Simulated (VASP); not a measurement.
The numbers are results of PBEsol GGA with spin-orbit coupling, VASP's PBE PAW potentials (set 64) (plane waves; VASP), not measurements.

VASP ran on this input.

### POSCAR
```
SnS2
1
    3.6495084759     0.0000000000     0.0000000000
   -1.8247542380     3.1605665813     0.0000000000
    0.0000000000     0.0000000000    12.0728592004
Sn S
2 4
Direct
  0.3333330000   0.6666670000   0.6250193477
  0.6666670000   0.3333330000   0.1250193477
  0.6666670000   0.3333330000   0.7471690451
  0.3333330000   0.6666670000   0.2471690451
  0.0000000000   0.0000000000   0.0028116071
  0.0000000000   0.0000000000   0.5028116071
```

KPOINTS_OPT:
```
k-points along high-symmetry lines
5
Line-mode
Reciprocal
  0.000000   0.000000   0.000000 ! GAMMA
  0.500000   0.000000   0.000000 ! M

  0.500000   0.000000   0.000000 ! M
  0.333333   0.333333   0.000000 ! K

  0.333333   0.333333   0.000000 ! K
  0.000000   0.000000   0.000000 ! GAMMA

  0.000000   0.000000   0.000000 ! GAMMA
  0.000000   0.000000   0.500000 ! A

  0.000000   0.000000   0.500000 ! A
  0.500000   0.000000   0.500000 ! L

  0.500000   0.000000   0.500000 ! L
  0.333333   0.333333   0.500000 ! H

  0.333333   0.333333   0.500000 ! H
  0.000000   0.000000   0.500000 ! A

  0.500000   0.000000   0.500000 ! L
  0.500000   0.000000   0.000000 ! M

  0.333333   0.333333   0.500000 ! H
  0.333333   0.333333   0.000000 ! K
```

File KPOINTS:
```
Automatic mesh
0
Gamma
6 6 2
0 0 0
```

### INCAR
```
# general
SYSTEM      =  SnS2
PREC        =  Accurate
ENCUT       =  400
LREAL       =  .FALSE.
LASPH       =  .TRUE.

# electronic loop
EDIFF       =  1E-6
NELM        =  100
ALGO        =  Normal
LMAXMIX     =  4

# smearing
ISMEAR      =  0
SIGMA       =  0.05

# functional
GGA         =  PS
GGA_COMPAT  =  .FALSE.

# spin
MAGMOM      =  0 0 0 0 0 0 0 0 0 0 0 0 0 0 0 0 0 0
LSORBIT     =  .TRUE.

# output
LWAVE       =  .FALSE.
LCHARG      =  .FALSE.
```

POTCAR, in this order: Sn_d S (PBE.64 set). Program: vasp_ncl.

The run wrote:

### OSZICAR
```
       N       E                     dE             d eps       ncg     rms          rms(c)
DAV:   1     0.560893718186E+03    0.56089E+03   -0.19826E+04  1778   0.174E+03
DAV:   2     0.791306616611E+02   -0.48176E+03   -0.47026E+03  1800   0.510E+02
DAV:   3    -0.216374898993E+02   -0.10077E+03   -0.97515E+02  2046   0.199E+02
DAV:   4    -0.292408650709E+02   -0.76034E+01   -0.75174E+01  2104   0.581E+01
DAV:   5    -0.295236320213E+02   -0.28277E+00   -0.28207E+00  2200   0.114E+01    0.123E+01
DAV:   6    -0.286895909143E+02    0.83404E+00   -0.17242E+00  2302   0.129E+01    0.818E+00
DAV:   7    -0.286356388933E+02    0.53952E-01   -0.80288E-01  2272   0.555E+00    0.173E+00
DAV:   8    -0.286206989727E+02    0.14940E-01   -0.97375E-02  2288   0.273E+00    0.109E+00
DAV:   9    -0.286196025863E+02    0.10964E-02   -0.14917E-02  2400   0.835E-01    0.333E-01
DAV:  10    -0.286195762226E+02    0.26364E-04   -0.16489E-03  2336   0.374E-01    0.137E-01
DAV:  11    -0.286196099043E+02   -0.33682E-04   -0.32700E-04  2424   0.106E-01    0.573E-02
DAV:  12    -0.286196313297E+02   -0.21425E-04   -0.31946E-05  1918   0.382E-02    0.223E-02
DAV:  13    -0.286196327675E+02   -0.14378E-05   -0.52802E-06  1880   0.129E-02    0.182E-02
DAV:  14    -0.286196331099E+02   -0.34245E-06   -0.11440E-06  1384   0.821E-03
   1 F= -.28619633E+02 E0= -.28619633E+02  d E =-.140665E-10  mag=     0.0000     0.0000    -0.0000
       N       E                     dE             ncg
       N       E                     dE             ncg
       N       E                     dE             ncg
       N       E                     dE             ncg
```

### OUTCAR
```
------------------------ aborting loop because EDIFF is reached ----------------------------------------
  FORCE on cell =-STRESS in cart. coord.  units (eV):
  Direction    XX          YY          ZZ          XY          YZ          ZX
  --------------------------------------------------------------------------------------
  Total        0.0666459      0.0666458     -0.0615220     -0.0000000     -0.0000000      0.0000000
  in kB        0.7667862      0.7667859     -0.7078342     -0.0000000     -0.0000000      0.0000000
  external PRESSURE =       0.2752460 kB  Pullay stress =       0.0000000 kB
  volume of cell :      139.25
      direct lattice vectors                 reciprocal lattice vectors
     3.649508476  0.000000000  0.000000000     0.274009502  0.158199483  0.000000000
    -1.824754238  3.160566581  0.000000000     0.000000000  0.316398967  0.000000000
     0.000000000  0.000000000 12.072859200     0.000000000  0.000000000  0.082830420
  FREE ENERGIE OF THE ION-ELECTRON SYSTEM (eV)
  ---------------------------------------------------
  free  energy   TOTEN  =       -28.6196331099 eV

  energy  without entropy=      -28.6196331099  energy(sigma->0) =      -28.61963311

 Ion:    1  E_soc:     -0.0873081

 Ion:    2  E_soc:     -0.0873081

 Ion:    3  E_soc:     -0.0021837

 Ion:    4  E_soc:     -0.0021837

 Ion:    5  E_soc:     -0.0021918

 Ion:    6  E_soc:     -0.0021918
```
(Selected blocks of OUTCAR.)

Without a dispersion term in the relaxation, distances and binding between the weakly bound layers, chains or molecules are unreliable, and so is what depends on them.

The structure comes from a computed database's SnS2 entry (P6_3mc); how it stands against other phases isn't given here. It was relaxed first.
